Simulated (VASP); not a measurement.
OSZICAR of a VASP run on TiS2 (1T layered):

**OSZICAR**
```
       N       E                     dE             d eps       ncg     rms          rms(c)
DAV:   1     0.187124474085E+03    0.18712E+03   -0.10411E+04  1600   0.124E+03
DAV:   2    -0.611316647256E+01   -0.19324E+03   -0.19065E+03  1848   0.346E+02
DAV:   3    -0.233775722804E+02   -0.17264E+02   -0.17205E+02  2448   0.100E+02
DAV:   4    -0.238040438680E+02   -0.42647E+00   -0.42638E+00  2168   0.159E+01
DAV:   5    -0.238206336519E+02   -0.16590E-01   -0.16589E-01  2480   0.258E+00    0.147E+01
DAV:   6    -0.210350828124E+02    0.27856E+01   -0.41549E+01  2224   0.524E+01    0.116E+01
DAV:   7    -0.202525248185E+02    0.78256E+00   -0.21188E+01  2240   0.331E+01    0.586E+00
DAV:   8    -0.200448085175E+02    0.20772E+00   -0.46420E+00  2000   0.169E+01    0.315E+00
DAV:   9    -0.199523180107E+02    0.92491E-01   -0.64006E-01  2072   0.639E+00    0.688E-01
DAV:  10    -0.199523274975E+02   -0.94868E-05   -0.34838E-02  2016   0.150E+00    0.376E-01
DAV:  11    -0.199567582698E+02   -0.44308E-02   -0.40134E-02  2376   0.138E+00    0.514E-01
DAV:  12    -0.199523521526E+02    0.44061E-02   -0.26210E-02  2320   0.115E+00    0.657E-02
DAV:  13    -0.199524095888E+02   -0.57436E-04   -0.26947E-04  1760   0.133E-01    0.385E-02
DAV:  14    -0.199524050778E+02    0.45110E-05   -0.89165E-05  2320   0.768E-02    0.132E-02
DAV:  15    -0.199524062898E+02   -0.12120E-05   -0.22095E-05  2240   0.285E-02    0.712E-03
DAV:  16    -0.199524064995E+02   -0.20968E-06   -0.43646E-06  2080   0.159E-02    0.338E-03
DAV:  17    -0.199524064517E+02    0.47805E-07   -0.48082E-07  2136   0.530E-03    0.195E-03
DAV:  18    -0.199524064257E+02    0.25958E-07   -0.10280E-07  2056   0.245E-03    0.565E-04
DAV:  19    -0.199524064244E+02    0.12751E-08   -0.26902E-09   968   0.500E-04
   1 F= -.19952406E+02 E0= -.19952234E+02  d E =-.199524E+02
       N       E                     dE             d eps       ncg     rms          rms(c)
DAV:   1    -0.199524188260E+02   -0.12400E-04   -0.12980E-03  1664   0.169E-01    0.205E-02
DAV:   2    -0.199524237598E+02   -0.49338E-05   -0.56817E-05  1800   0.514E-02    0.116E-02
DAV:   3    -0.199524236302E+02    0.12957E-06   -0.55345E-06  2408   0.194E-02    0.604E-03
DAV:   4    -0.199524234877E+02    0.14256E-06   -0.14518E-06  2152   0.847E-03    0.538E-03
DAV:   5    -0.199524235736E+02   -0.85875E-07   -0.65674E-07  1696   0.568E-03    0.142E-03
DAV:   6    -0.199524235704E+02    0.31755E-08   -0.76553E-08  1704   0.200E-03
   2 F= -.19952424E+02 E0= -.19952251E+02  d E =-.171459E-04
       N       E                     dE             d eps       ncg     rms          rms(c)
DAV:   1    -0.199524248998E+02   -0.13262E-05   -0.71112E-04  1600   0.125E-01    0.155E-02
DAV:   2    -0.199524277408E+02   -0.28410E-05   -0.31885E-05  1800   0.384E-02    0.852E-03
DAV:   3    -0.199524277099E+02    0.30831E-07   -0.28548E-06  2416   0.140E-02    0.447E-03
DAV:   4    -0.199524276382E+02    0.71752E-07   -0.79373E-07  2168   0.626E-03    0.400E-03
DAV:   5    -0.199524277102E+02   -0.71970E-07   -0.36744E-07  1696   0.426E-03    0.106E-03
DAV:   6    -0.199524277087E+02    0.14961E-08   -0.41798E-08  1704   0.147E-03
   3 F= -.19952428E+02 E0= -.19952255E+02  d E =-.413829E-05
```

Q: Which electronic solver shows in the log?

A: It is blocked Davidson (ALGO = Normal, or the opening steps of other solvers). The INCAR had ALGO = Normal.

Q: Can the final energy be trusted as converged?

A: The calculation finished and met its thresholds. It stopped with EDIFF = 1E-8, NELM = 100, NSW = 30 and EDIFFG = -0.001 after 3 ionic steps (PBE GGA, plane waves, VASP's PBE PAW potentials (set 64)). Without a dispersion term in the relaxation, distances and binding between the weakly bound layers, chains or molecules are unreliable, and so is what depends on them.

The compound is TiS2 in the 1T layered structure. This run relaxes the ions in a fixed cell. Symmetry was kept, so distortions that lower it aren't found. The start is the result of an earlier pass.
